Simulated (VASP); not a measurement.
Method: PBE GGA, VASP's PBE PAW potentials (set 64) (plane waves; VASP).

VASP input:

INCAR:
```
SYSTEM = ReS2
PREC = Accurate
ENCUT = 300
EDIFF = 1E-8
NELM = 100
ALGO = Normal
LREAL = .FALSE.
LASPH = .TRUE.
ISMEAR = 0
SIGMA = 0.136
GGA = PE
LMAXMIX = 6
LWAVE = .FALSE.
LCHARG = .FALSE.
ISIF = 2
LEPSILON = .TRUE.
IBRION = 8
NSW = 1
```

### POSCAR
```
ReS2
1.0
  3.2143340000   0.0000000000   0.0000000000
 -1.6071670000   2.7836950000   0.0000000000
  0.0000000000   0.0000000000  17.0339770000
Re S
1 2
Direct
  0.6666670000   0.3333330000   0.5000000000
  0.3333330000   0.6666670000   0.4109430000
  0.3333330000   0.6666670000   0.5890570000
```

**KPOINTS**
```
Automatic mesh
0
Gamma
12 12 1
0 0 0
```

POTCAR, in this order: Re S (PBE.64 set). Program: vasp_std.

The run wrote:

OSZICAR:
```
...
RMM:  11    -0.188377435476E+00   -0.36369E-03    0.35723E-05  1219   0.772E-02    0.168E-02
RMM:  12    -0.188876567399E+00   -0.49913E-03   -0.15460E-03  1246   0.552E-02    0.132E-02
RMM:  13    -0.188942029395E+00   -0.65462E-04   -0.51790E-04  1258   0.271E-02    0.259E-03
RMM:  14    -0.188870717046E+00    0.71312E-04    0.30982E-04  1242   0.130E-02    0.194E-03
RMM:  15    -0.188926544927E+00   -0.55828E-04   -0.18214E-04  1161   0.657E-03    0.962E-04
RMM:  16    -0.188906873575E+00    0.19671E-04   -0.28701E-05  1244   0.222E-03    0.519E-04
RMM:  17    -0.188904119721E+00    0.27539E-05   -0.73289E-07  1179   0.994E-04    0.252E-04
RMM:  18    -0.188902205408E+00    0.19143E-05   -0.54462E-07  1187   0.663E-04    0.818E-05
RMM:  19    -0.188901974799E+00    0.23061E-06   -0.15906E-06  1084   0.188E-04    0.523E-05
RMM:  20    -0.188901615752E+00    0.35905E-06    0.11254E-06   568   0.830E-05    0.100E-05
RMM:  21    -0.188901726212E+00   -0.11046E-06    0.50726E-07   298   0.615E-05    0.875E-06
 Linear response DOF=           4
 Linear response progress:
  Degree of freedom:   1/  4
       N       E                     dE             d eps       ncg     rms          rms(c)
RMM:   1    -0.834005135385E-01   -0.83401E-01   -0.56352E+00  1934   0.156E+02
RMM:   2    -0.152328550667E+00   -0.68928E-01   -0.99002E-02  4337   0.305E+00    0.331E-01
RMM:   3    -0.152986182116E+00   -0.65763E-03   -0.47423E-03  4591   0.494E-01    0.200E-01
RMM:   4    -0.153411234712E+00   -0.42505E-03   -0.87600E-04  4485   0.249E-01    0.224E-02
RMM:   5    -0.153498377713E+00   -0.87143E-04   -0.12924E-04  4924   0.550E-02    0.927E-03
RMM:   6    -0.153540227293E+00   -0.41850E-04   -0.19349E-05  4426   0.286E-02    0.260E-03
RMM:   7    -0.153547718829E+00   -0.74915E-05    0.15904E-07  4826   0.940E-03    0.152E-03
RMM:   8    -0.153549456101E+00   -0.17373E-05   -0.19947E-07  4668   0.369E-03    0.615E-04
RMM:   9    -0.153549298862E+00    0.15724E-06    0.74331E-07  5029   0.148E-03    0.209E-04
RMM:  10    -0.153548763883E+00    0.53498E-06    0.25051E-08  4617   0.674E-04    0.946E-05
RMM:  11    -0.153548757288E+00    0.65943E-08   -0.27176E-08  5286   0.243E-04    0.300E-05
 Linear response progress:
  Degree of freedom:   2/  4
       N       E                     dE             d eps       ncg     rms          rms(c)
RMM:   1    -0.142351899230E+00   -0.14235E+00   -0.57844E+00   516   0.142E+02
RMM:   2    -0.198785699383E+00   -0.56434E-01   -0.82355E-02   974   0.307E+00    0.356E-01
RMM:   3    -0.199775867971E+00   -0.99017E-03   -0.65626E-03  1111   0.588E-01    0.198E-01
RMM:   4    -0.200148697976E+00   -0.37283E-03   -0.60771E-04  1140   0.198E-01    0.573E-02
RMM:   5    -0.200409591172E+00   -0.26089E-03   -0.11618E-04  1148   0.794E-02    0.169E-02
RMM:   6    -0.200495611502E+00   -0.86020E-04   -0.20092E-05  1120   0.251E-02    0.766E-03
RMM:   7    -0.200517941096E+00   -0.22330E-04   -0.49824E-06  1104   0.192E-02    0.336E-03
RMM:   8    -0.200519396542E+00   -0.14554E-05   -0.25900E-06  1240   0.483E-03    0.227E-03
RMM:   9    -0.200516367350E+00    0.30292E-05   -0.66078E-07  1229   0.212E-03    0.830E-04
RMM:  10    -0.200517018927E+00   -0.65158E-06   -0.23218E-07  1228   0.734E-04    0.208E-04
RMM:  11    -0.200516865792E+00    0.15314E-06    0.75238E-08  1228   0.422E-04    0.141E-04
RMM:  12    -0.200516532019E+00    0.33377E-06   -0.29134E-08  1230   0.407E-04    0.304E-04
RMM:  13    -0.200516538166E+00   -0.61467E-08   -0.43016E-08  1220   0.984E-05    0.217E-04
 Linear response progress:
  Degree of freedom:   3/  4
       N       E                     dE             d eps       ncg     rms          rms(c)
RMM:   1    -0.973270971216E-01   -0.97327E-01   -0.43058E-02  2882   0.702E+00
RMM:   2    -0.906216670644E-01    0.67054E-02   -0.21597E-02  3631   0.212E+00    0.227E-01
RMM:   3    -0.920123494298E-01   -0.13907E-02   -0.10615E-02  4694   0.718E-01    0.131E-01
RMM:   4    -0.923837894057E-01   -0.37144E-03   -0.20190E-04  3658   0.168E-01    0.632E-02
RMM:   5    -0.927895117564E-01   -0.40572E-03   -0.15592E-04  4057   0.879E-02    0.111E-02
RMM:   6    -0.927485397228E-01    0.40972E-04   -0.13212E-05  4011   0.336E-02    0.585E-03
RMM:   7    -0.927089563510E-01    0.39583E-04   -0.24962E-06  4400   0.129E-02    0.129E-03
RMM:   8    -0.926967132999E-01    0.12243E-04   -0.89817E-06  4671   0.439E-03    0.563E-04
RMM:   9    -0.926989186545E-01   -0.22054E-05   -0.27476E-06  4310   0.170E-03    0.327E-04
RMM:  10    -0.927018886538E-01   -0.29700E-05    0.38885E-07  4270   0.839E-04    0.789E-05
RMM:  11    -0.927027143898E-01   -0.82574E-06    0.64988E-08  5139   0.338E-04    0.500E-05
RMM:  12    -0.927026655323E-01    0.48858E-07    0.20198E-07  4888   0.149E-04    0.155E-05
RMM:  13    -0.927026364222E-01    0.29110E-07   -0.60707E-08  5475   0.858E-05    0.650E-06
RMM:  14    -0.927026826808E-01   -0.46259E-07   -0.77873E-08  5251   0.676E-05    0.360E-06
RMM:  15    -0.927027124442E-01   -0.29763E-07   -0.36631E-08  5377   0.605E-05    0.177E-06
RMM:  16    -0.927027300867E-01   -0.17643E-07   -0.40381E-08  5403   0.578E-05    0.872E-07
RMM:  17    -0.927027259280E-01    0.41587E-08   -0.13140E-08  4984   0.557E-05    0.408E-07
 Linear response progress:
  Degree of freedom:   4/  4
       N       E                     dE             d eps       ncg     rms          rms(c)
RMM:   1    -0.145672262832E+00   -0.14567E+00    0.62385E-03   599   0.156E+01
RMM:   2    -0.148467771035E+00   -0.27955E-02   -0.43561E-02  1095   0.247E+00    0.469E-01
RMM:   3    -0.149640627161E+00   -0.11729E-02   -0.90560E-03   900   0.100E+00    0.502E-01
RMM:   4    -0.149719812775E+00   -0.79186E-04   -0.12130E-03  1150   0.254E-01    0.402E-01
RMM:   5    -0.150339728755E+00   -0.61992E-03   -0.57608E-04   831   0.232E-01    0.139E-01
RMM:   6    -0.150328130251E+00    0.11599E-04   -0.19443E-04  1089   0.949E-02    0.652E-02
RMM:   7    -0.150259430901E+00    0.68699E-04   -0.14755E-05   886   0.521E-02    0.389E-02
RMM:   8    -0.150062513171E+00    0.19692E-03   -0.58791E-05   938   0.616E-02    0.725E-03
RMM:   9    -0.150031883339E+00    0.30630E-04   -0.12422E-05  1146   0.211E-02    0.396E-03
RMM:  10    -0.150036293615E+00   -0.44103E-05   -0.65279E-07  1050   0.735E-03    0.160E-03
RMM:  11    -0.150051083772E+00   -0.14790E-04   -0.57954E-07   846   0.888E-03    0.121E-03
RMM:  12    -0.150046981056E+00    0.41027E-05   -0.55918E-08   848   0.427E-03    0.683E-04
RMM:  13    -0.150044505321E+00    0.24757E-05   -0.17670E-07  1094   0.122E-03    0.356E-04
RMM:  14    -0.150043168601E+00    0.13367E-05    0.78644E-07   925   0.102E-03    0.179E-04
RMM:  15    -0.150042865336E+00    0.30326E-06   -0.42468E-07  1170   0.371E-04    0.273E-04
RMM:  16    -0.150043066430E+00   -0.20109E-06    0.86164E-08   959   0.366E-04    0.199E-04
RMM:  17    -0.150042859161E+00    0.20727E-06   -0.42722E-09  1223   0.172E-04    0.152E-04
RMM:  18    -0.150042977536E+00   -0.11838E-06   -0.77070E-08   947   0.155E-04    0.818E-05
RMM:  19    -0.150043170829E+00   -0.19329E-06   -0.66967E-08  1065   0.228E-04    0.564E-05
RMM:  20    -0.150043060978E+00    0.10985E-06    0.98263E-08   998   0.975E-05    0.393E-05
RMM:  21    -0.150042863843E+00    0.19714E-06   -0.53679E-08   981   0.123E-04    0.263E-05
RMM:  22    -0.150042922544E+00   -0.58701E-07    0.12697E-07   962   0.651E-05    0.118E-05
RMM:  23    -0.150043003807E+00   -0.81263E-07   -0.46965E-08  1022   0.425E-05    0.125E-05
RMM:  24    -0.150042996600E+00    0.72070E-08    0.46667E-09  1094   0.261E-05    0.779E-06
 Linear response finished
```

OUTCAR:
```
------------------------ aborting loop because EDIFF is reached ----------------------------------------

 HEAD OF MICROSCOPIC STATIC DIELECTRIC TENSOR (INDEPENDENT PARTICLE, excluding Hartree and local field effects)
 ------------------------------------------------------
          31.388706    -0.000000     0.000000
           0.000000    31.388708     0.000000
           0.000000     0.000000     3.750632
 ------------------------------------------------------

 MACROSCOPIC STATIC DIELECTRIC TENSOR (including local field effects in DFT)
 ------------------------------------------------------
          30.599629     0.000000    -0.000000
           0.000000    30.599631     0.000000
          -0.000000     0.000000     1.428644
 ------------------------------------------------------

 PIEZOELECTRIC TENSOR (including local field effects)  for field in x, y, z        (e  Angst)
          XX          YY          ZZ          XY          YZ          ZX
  --------------------------------------------------------------------------------
  x     0.00000     0.00000     0.00000    -6.33413     0.00000     0.00000
  y    -6.33413     6.33413     0.00000     0.00000     0.00000     0.00000
  z     0.00000     0.00000     0.00000    -0.00000     0.00000     0.00000

 PIEZOELECTRIC TENSOR (including local field effects)  for field in x, y, z        (C/m^2)
          XX          YY          ZZ          XY          YZ          ZX
  --------------------------------------------------------------------------------
  x     0.00000     0.00000     0.00000    -0.66584     0.00000     0.00000
  y    -0.66584     0.66584     0.00000     0.00000     0.00000     0.00000
  z     0.00000     0.00000     0.00000    -0.00000     0.00000     0.00000

 BORN EFFECTIVE CHARGES (including local field effects) (in |e|, cummulative output)
 ---------------------------------------------------------------------------------
 ion    1
    1    -1.07367     0.00000     0.00000
    2     0.00000    -1.07367     0.00000
    3     0.00000     0.00000     0.12980
 ion    2
    1     0.53683     0.00000     0.00000
    2     0.00000     0.53683     0.00000
    3     0.00000     0.00000    -0.06490
 ion    3
    1     0.53683     0.00000     0.00000
    2     0.00000     0.53683     0.00000
    3     0.00000     0.00000    -0.06490

   1 f  =    9.383285 THz    58.956920 2PiTHz  312.992707 cm-1    38.806132 meV
             X         Y         Z           dx          dy          dz
      1.607169  0.927897  8.516989     0.000000    0.506169    0.000000
     -0.000002  1.855798  6.999994    -0.000000   -0.609833    0.000000
     -0.000002  1.855798 10.033983    -0.000000   -0.609833   -0.000000

   2 f  =    9.383285 THz    58.956918 2PiTHz  312.992696 cm-1    38.806131 meV
             X         Y         Z           dx          dy          dz
      1.607169  0.927897  8.516989    -0.506169    0.000000    0.000000
     -0.000002  1.855798  6.999994     0.609833   -0.000000   -0.000000
     -0.000002  1.855798 10.033983     0.609833   -0.000000    0.000000

   3 f  =    9.270698 THz    58.249515 2PiTHz  309.237206 cm-1    38.340510 meV
             X         Y         Z           dx          dy          dz
      1.607169  0.927897  8.516989     0.000000    0.000000   -0.000000
     -0.000002  1.855798  6.999994    -0.000000   -0.000000   -0.707107
     -0.000002  1.855798 10.033983    -0.000000   -0.000000    0.707107

   4 f  =    9.224117 THz    57.956835 2PiTHz  307.683416 cm-1    38.147865 meV
             X         Y         Z           dx          dy          dz
      1.607169  0.927897  8.516989     0.000000   -0.000000    0.506068
     -0.000002  1.855798  6.999994    -0.000000    0.000000   -0.609875
     -0.000002  1.855798 10.033983    -0.000000    0.000000   -0.609875

   5 f  =    7.941907 THz    49.900476 2PiTHz  264.913515 cm-1    32.845075 meV
             X         Y         Z           dx          dy          dz
      1.607169  0.927897  8.516989    -0.000000   -0.000000   -0.000000
     -0.000002  1.855798  6.999994     0.000000    0.707107    0.000000
     -0.000002  1.855798 10.033983    -0.000000   -0.707107    0.000000

   6 f  =    7.941907 THz    49.900474 2PiTHz  264.913506 cm-1    32.845074 meV
             X         Y         Z           dx          dy          dz
      1.607169  0.927897  8.516989    -0.000000    0.000000   -0.000000
     -0.000002  1.855798  6.999994    -0.707107    0.000000    0.000000
     -0.000002  1.855798 10.033983     0.707107   -0.000000    0.000000

   7 f/i=    0.000285 THz     0.001790 2PiTHz    0.009501 cm-1     0.001178 meV
             X         Y         Z           dx          dy          dz
      1.607169  0.927897  8.516989    -0.857121   -0.095588    0.000000
     -0.000002  1.855798  6.999994    -0.355710   -0.039670    0.000000
     -0.000002  1.855798 10.033983    -0.355710   -0.039670    0.000000

   8 f/i=    0.000285 THz     0.001790 2PiTHz    0.009501 cm-1     0.001178 meV
             X         Y         Z           dx          dy          dz
      1.607169  0.927897  8.516989    -0.095588    0.857121   -0.000000
     -0.000002  1.855798  6.999994    -0.039670    0.355710   -0.000000
     -0.000002  1.855798 10.033983    -0.039670    0.355710   -0.000000

   9 f/i=    0.000797 THz     0.005007 2PiTHz    0.026579 cm-1     0.003295 meV
             X         Y         Z           dx          dy          dz
      1.607169  0.927897  8.516989    -0.000000    0.000000    0.862493
     -0.000002  1.855798  6.999994    -0.000000    0.000000    0.357844
     -0.000002  1.855798 10.033983    -0.000000    0.000000    0.357844

 MACROSCOPIC STATIC DIELECTRIC TENSOR IONIC CONTRIBUTION
 ------------------------------------------------------
           0.079635     0.000000     0.000000
           0.000000     0.079635     0.000000
           0.000000     0.000000     0.001205
 ------------------------------------------------------

 ELASTIC MODULI CONTR FROM IONIC RELAXATION (kBar)
 Direction    XX          YY          ZZ          XY          YZ          ZX
 --------------------------------------------------------------------------------
 XX        -834.4247   -666.4002   -644.3677     -0.0000     -0.0000     -0.0000
...
```
(Selected blocks of OUTCAR.)

At this cut-off the stress carries a Pulay error, which pulls relaxed volumes low. The cell holds a wide vacuum, so values per volume refer to the whole cell. The sheet comes out metallic in this run, so the static dielectric tensor, Born charges and piezoelectric tensor printed above have no physical meaning: LEPSILON assumes an insulator, and VASP prints them all the same.

The cell is a sheet with vacuum, built from a generated structure: a hypothetical 1H phase (trigonal prismatic, P-6m2), unrelaxed and run without spin polarisation. Real ReS2 has a distorted octahedral structure and is a semiconductor, so these phonons aren't those of the real material.
